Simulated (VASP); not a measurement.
# CuS (P6_3mc) in VASP: single point with PBEsol

Aim: the single point of CuS with PBEsol.

Everything below comes from runs of VASP 6.6.1. Logs are shortened: lines on timing, memory, paths and dates and some standing lists are left out, and cuts for length are marked.

## 1. The cell of the first run

Symmetry: P6_3mc, No. 186, hexagonal system. Conventional cell: a = 3.568 Å, b = 3.568 Å, c = 6.105 Å, α = 90.00°, β = 90.00°, γ = 120.00°. Cu (site symmetry 3m) has 4 S at 2.21 to 2.23 Å within 2.9 Å. Within 2.9 Å of S (site symmetry 3m) lie 4 Cu at 2.21 to 2.23 Å.

## 2. Single point, PBEsol

The input, INCAR:

```
SYSTEM = CuS
PREC = Accurate
ENCUT = 600
EDIFF = 1E-6
ISMEAR = 0
SIGMA = 0.0124
LREAL = .False.
LASPH = .True.
NELM = 120
ALGO = Normal
ISIF = 2
LWAVE = .False.
LCHARG = .True.
GGA = PS
LELF = .True.
LVHAR = .True.
NBANDS = 25
GGA_COMPAT = .False.
```

The input, KPOINTS:

```
Automatic mesh
0
Gamma
  12 12 4
  0 0 0
```

The input, POSCAR:

```
CuS
1.0
    1.7841452278      3.0902301827      0.0000000000
   -1.7841452278      3.0902301827      0.0000000000
    0.0000000000      0.0000000000      6.1052022835
Cu S
2 2
Direct
    0.3333333333      0.3333333333      0.0114169650
    0.6666666667      0.6666666667      0.5114169650
    0.3333333333      0.3333333333      0.3735830350
    0.6666666667      0.6666666667      0.8735830350
```

Potentials or basis: VASP PAW PBE potentials, release 64 (Cu, S).

Launch:

```bash
$ cat potpaw_PBE.64/Cu/POTCAR potpaw_PBE.64/S/POTCAR > POTCAR
$ mpirun -np 1 vasp_std > vasp.out
```

OUTCAR:

```text
SYSTEM = CuS
   PREC = Accurate
   ENCUT = 600
   EDIFF = 1E-6
   ISMEAR = 0
   LREAL = .False.
   LASPH = .True.
   NELM = 120
   ISIF = 2
   GGA = PS

 ion  position               nearest neighbor table
   1  0.333  0.333  0.011-   3 2.21   4 2.23   4 2.23   4 2.23
   2  0.667  0.667  0.511-   4 2.21   3 2.23   3 2.23   3 2.23
   3  0.333  0.333  0.374-   1 2.21   2 2.23   2 2.23   2 2.23
   4  0.667  0.667  0.874-   2 2.21   1 2.23   1 2.23   1 2.23

  LATTYP: Found a hexagonal cell.
 ALAT       =     3.5682904557
 C/A-ratio  =     1.7109600127

  Lattice vectors:

 A1 = (   1.7841452278,  -3.0902301827,   0.0000000000)
 A2 = (   1.7841452278,   3.0902301827,   0.0000000000)
 A3 = (   0.0000000000,   0.0000000000,   6.1052022835)

Analysis of symmetry for initial positions (statically):
=====================================================================
 Subroutine PRICEL returns:
 Original cell was already a primitive cell.

 Routine SETGRP: Setting up the symmetry group for a
 hexagonal supercell.

 Subroutine GETGRP returns: Found 12 space group operations
 (whereof  6 operations were pure point group operations)
 out of a pool of 24 trial point group operations.

The static configuration has the point symmetry C_3v.
 The point group associated with its full space group is C_6v.

Analysis of symmetry for dynamics (positions and initial velocities):
=====================================================================
 Subroutine PRICEL returns:
 Original cell was already a primitive cell.

 Routine SETGRP: Setting up the symmetry group for a
 hexagonal supercell.

 Subroutine GETGRP returns: Found 12 space group operations
 (whereof  6 operations were pure point group operations)
 out of a pool of 24 trial point group operations.

The dynamic configuration has the point symmetry C_3v.
 The point group associated with its full space group is C_6v.

 Subroutine INISYM returns: Found 12 space group operations
 (whereof  6 operations are pure point group operations),
 and found     1 'primitive' translations

----------------------------------------------------------------------------------------

                                     Primitive cell

  volume of cell :      67.3211

  direct lattice vectors                    reciprocal lattice vectors
     1.784145228  3.090230183  0.000000000     0.280246245  0.161800245  0.000000000
    -1.784145228  3.090230183  0.000000000    -0.280246245  0.161800245  0.000000000
     0.000000000  0.000000000  6.105202283     0.000000000  0.000000000  0.163794737

  length of vectors
     3.568290456  3.568290456  6.105202283     0.323600490  0.323600490  0.163794737

  position of ions in fractional coordinates (direct lattice)
     0.333333333  0.333333333  0.011416965
     0.666666667  0.666666667  0.511416965
     0.333333333  0.333333333  0.373583035
     0.666666667  0.666666667  0.873583035

  ion indices of the primitive-cell ions
   primitive index   ion index
                 1           1
                 2           2
                 3           3
                 4           4

----------------------------------------------------------------------------------------

 KPOINTS: Automatic mesh

Automatic generation of k-mesh.
 Grid dimensions read from file:
 generate k-points for:   12   12    4

 Generating k-lattice:

  Cartesian coordinates                     Fractional coordinates (reciprocal lattice)
     0.023353854  0.013483354  0.000000000     0.083333333  0.000000000  0.000000000
    -0.023353854  0.013483354  0.000000000     0.000000000  0.083333333  0.000000000
     0.000000000  0.000000000  0.040948684     0.000000000  0.000000000  0.250000000

  Length of vectors
     0.026966707  0.026966707  0.040948684

  Shift w.r.t. Gamma in fractional coordinates (k-lattice)
     0.000000000  0.000000000  0.000000000

 Subroutine IBZKPT returns following result:
 ===========================================

 Found     57 irreducible k-points:

 Following reciprocal coordinates:
            Coordinates               Weight
  0.000000  0.000000  0.000000      1.000000
  0.083333  0.000000  0.000000      6.000000
  0.166667  0.000000  0.000000      6.000000
  0.250000  0.000000  0.000000      6.000000
  0.333333  0.000000  0.000000      6.000000
  0.416667  0.000000  0.000000      6.000000
[... 16 lines left out ...]
  0.250000  0.000000  0.250000     12.000000
  0.333333  0.000000  0.250000     12.000000
 [... further k-points ...]
   k-points           NKPTS =     57   k-points in BZ     NKDIM =     57   number of bands    NBANDS=     25
   number of dos      NEDOS =    301   number of ions     NIONS =      4
   total plane-waves  NPLWV =  45000
   dimension x,y,z NGX =    30 NGY =   30 NGZ =   50
   dimension x,y,z NGXF=    60 NGYF=   60 NGZF=  100
   ions per type =               2   2
   NGX,Y,Z   is equivalent  to a cutoff of  13.98, 13.98, 13.62 a.u.
   NGXF,Y,Z  is equivalent  to a cutoff of  27.95, 27.95, 27.23 a.u.
 SYSTEM =  CuS
   PREC   = accura    normal or accurate (medium, high low for compatibility)
   ISTART =      0    job   : 0-new  1-cont  2-samecut
   ICHARG =      2    charge: 1-file 2-atom 10-const
   ISPIN  =      1    spin polarized calculation?
   LNONCOLLINEAR =      F non collinear calculations
   LSORBIT =      F    spin-orbit coupling
   LASPH  =      T    aspherical Exc in radial PAW
   ENCUT  =  600.0 eV  44.10 Ry    6.64 a.u.   7.13  7.13 12.19*2*pi/ulx,y,z
   NELM   =    120;   NELMIN=  2; NELMDL= -5     # of ELM steps
   EDIFF  = 0.1E-05   stopping-criterion for ELM
   LREAL  =      F    real-space projection
   EDIFFG = 0.1E-04   stopping-criterion for IOM
   NSW    =      0    number of steps for IOM
   IBRION =     -1    ionic relax: 0-MD 1-quasi-New 2-CG
   NFREE  =      0    steps in history (QN), initial steepest desc. (CG)
   ISIF   =      2    stress and relaxation
   ISYM   =      2    0-nonsym 1-usesym 2-fastsym
   POTIM  = 0.5000    time-step for ionic-motion
   TEBEG  =    0.0;   TEEND  =   0.0 temperature during run
   PSTRESS=    0.0 pullay stress
   NELECT =      34.0000    total number of electrons
   NUPDOWN=      -1.0000    fix difference up-down
   EMIN   =  10.00;   EMAX   =-10.00  energy-range for DOS
   EFERMI =   0.00;   METHOD = LEGACY
   ISMEAR =     0;   SIGMA  =   0.01  broadening in eV -4-tet -1-fermi 0-gaus
   EFERMI_NEDOS =   21; number of points for ismear=-14 and -15
   IALGO  =     38    algorithm
   IMIX   =      4    mixing-type and parameters
     AMIX     =   0.40;   BMIX     =  1.00
     AMIX_MAG =   1.60;   BMIX_MAG =  1.00
  volume/ion in A,a.u.               =      16.83       113.58
  Fermi-wavevector in a.u.,A,eV,Ry     =   1.303719  2.463672 23.125606  1.699684
  Thomas-Fermi vector in A             =   2.434703
   LORBIT       =      0    0 simple, 1 ext, 2 COOP (PROOUT), +10 PAW based schemes
   GGA     = PS    functional components
   LHFCALC =     F    Hartree Fock is set to
   AEXX    =    0.0000 exact exchange contribution
   IVDW    =     0    specifies the selected vdW correction
   LEPSILON=     F    determine dielectric tensor
   LRPA    =     F    only Hartree local field effects (RPA)
 non-spin polarized calculation
 Gauss-broadening in eV      SIGMA  =   0.01
  energy-cutoff  :      600.00
  volume of cell :       67.32
 maximum number of plane-waves:      2275
 NGX is ok and might be reduce to    30
   NGX = 15   NGY = 15   NGZ = 25

 number of electron      34.0000017 magnetization

 Free energy of the ion-electron system (eV)
  ---------------------------------------------------
  ext. energy  EPLUGINS =         0.00000000
  ---------------------------------------------------
  free energy    TOTEN  =       -18.15848644 eV

  energy without entropy =      -18.15803624  energy(sigma->0) =      -18.15826134

 E-fermi :   4.7328     XC(G=0): -10.6007

 val. band max:        4.7284244454   @ k =   0.5000   0.0000   0.2500
 cond. band min:       4.7327907895   @ k =   0.0833   0.0000   0.2500
 fundamental gap:      0.0043663441
 Fermi energy:         4.7327759317

 k-point     1 :       0.0000    0.0000    0.0000
  band No.  band energies     occupation
      1      -9.3008      2.00000
      2      -8.2126      2.00000
      3      -1.1979      2.00000
      4       0.2586      2.00000
      5       0.4741      2.00000
      6       0.4741      2.00000
[... 17 lines left out ...]
     24      13.5528      0.00000
     25      13.5528      0.00000

 k-point     2 :       0.0833    0.0000    0.0000
  band No.  band energies     occupation
      1      -9.2405      2.00000
      2      -8.1745      2.00000
      3      -1.1259      2.00000
      4       0.2796      2.00000
      5       0.4011      2.00000
      6       0.4844      2.00000
[... 17 lines left out ...]
     24      13.3371      0.00000
     25      13.7936      0.00000

 k-point     3 :       0.1667    0.0000    0.0000
  band No.  band energies     occupation
      1      -9.0670      2.00000
      2      -8.0697      2.00000
      3      -0.9202      2.00000
      4       0.1998      2.00000
      5       0.3307      2.00000
      6       0.4536      2.00000
[... 17 lines left out ...]
     24      13.2104      0.00000
     25      13.8609      0.00000

 k-point     4 :       0.2500    0.0000    0.0000
  band No.  band energies     occupation
      1      -8.8041      2.00000
      2      -7.9273      2.00000
      3      -0.6328      2.00000
      4      -0.0632      2.00000
      5       0.1440      2.00000
      6       0.4317      2.00000
[... 17 lines left out ...]
     24      13.5929      0.00000
     25      14.3327      0.00000

 k-point     5 :       0.3333    0.0000    0.0000
  band No.  band energies     occupation
      1      -8.4966      2.00000
      2      -7.7951      2.00000
      3      -0.5730      2.00000
      4      -0.2283      2.00000
      5      -0.0577      2.00000
      6       0.5045      2.00000
[... 17 lines left out ...]
     24      14.0580      0.00000
     25      14.4503      0.00000

 k-point     6 :       0.4167    0.0000    0.0000
  band No.  band energies     occupation
      1      -8.2188      2.00000
      2      -7.7246      2.00000
      3      -0.8026      2.00000
      4      -0.5043      2.00000
      5       0.2014      2.00000
      6       0.5442      2.00000
[... 17 lines left out ...]
     24      13.8931      0.00000
     25      14.7236      0.00000
[... 393 lines left out ...]
 k-point    21 :       0.0833    0.0000    0.2500
  band No.  band energies     occupation
      1      -9.1084      2.00000
      2      -8.3611      2.00000
      3      -0.8864      2.00000
      4       0.0721      2.00000
      5       0.4572      2.00000
      6       0.5056      2.00000
[... 17 lines left out ...]
     24      12.7905      0.00000
     25      13.4385      0.00000

 k-point    22 :       0.1667    0.0000    0.2500
  band No.  band energies     occupation
      1      -8.9415      2.00000
      2      -8.2411      2.00000
      3      -0.7658      2.00000
      4      -0.0185      2.00000
      5       0.4099      2.00000
      6       0.4773      2.00000
[... 17 lines left out ...]
     24      12.8642      0.00000
     25      14.1038      0.00000

 k-point    23 :       0.2500    0.0000    0.2500
  band No.  band energies     occupation
      1      -8.6903      2.00000
      2      -8.0729      2.00000
      3      -0.6643      2.00000
      4      -0.2469      2.00000
      5       0.3315      2.00000
      6       0.4610      2.00000
[... 17 lines left out ...]
     24      13.3688      0.00000
     25      14.3251      0.00000

 k-point    24 :       0.3333    0.0000    0.2500
  band No.  band energies     occupation
      1      -8.4009      2.00000
      2      -7.9052      2.00000
      3      -0.7483      2.00000
      4      -0.5188      2.00000
      5       0.3241      2.00000
      6       0.5299      2.00000
[... 17 lines left out ...]
     24      13.8316      0.00000
     25      14.8319      0.00000

 [... further k-points ...]
[... 5 lines left out ...]
  --------------------------------------------------------------------------------------
  -------------------------------------------------------------------------------------
  Total        0.1788040      0.1788040      0.2110154      0.0000000     -0.0000000      0.0000000
  in kB        4.2553639      4.2553639      5.0219647      0.0000000     -0.0000000      0.0000000
  external PRESSURE =       4.5108975 kB  Pullay stress =       0.0000000 kB

 VOLUME and BASIS-vectors are now :
 -----------------------------------------------------------------------------
  energy-cutoff  :      600.00
  volume of cell :       67.32
      direct lattice vectors                 reciprocal lattice vectors
     1.784145228  3.090230183  0.000000000     0.280246245  0.161800245  0.000000000
    -1.784145228  3.090230183  0.000000000    -0.280246245  0.161800245  0.000000000
     0.000000000  0.000000000  6.105202283     0.000000000  0.000000000  0.163794737

 POSITION                                       TOTAL-FORCE (eV/Angst)
 -----------------------------------------------------------------------------------
      0.00000      2.06015      0.06970         0.000000     -0.000000      0.001255
      0.00000      4.12031      3.12230        -0.000000      0.000000      0.001255
      0.00000      2.06015      2.28080         0.000000     -0.000000     -0.001255
      0.00000      4.12031      5.33340         0.000000      0.000000     -0.001255
 -----------------------------------------------------------------------------------
    total drift:                               -0.000000      0.000000     -0.000946

  FREE ENERGIE OF THE ION-ELECTRON SYSTEM (eV)
  ---------------------------------------------------
  free  energy   TOTEN  =       -18.1584864363 eV

  energy  without entropy=      -18.1580362378  energy(sigma->0) =      -18.15826134
```

Run time: 3.9 min. Hardware: 1 thread of Intel Xeon 8259CL, shared host; peak memory 0.26 GiB.

Results:

- Free energy: -18.1585 eV
- Pressure: 0.5 GPa
- Band gap on the k mesh: zero (band 17 reaches 6.08 eV, above the bottom of band 18 at 3.79 eV)

Caveat: the PAW data sets were made with another functional, which shifts forces and pressure a little. With open d or f shells a metallic result of PBEsol can be an artefact of self-interaction; +U or a hybrid may open a gap.
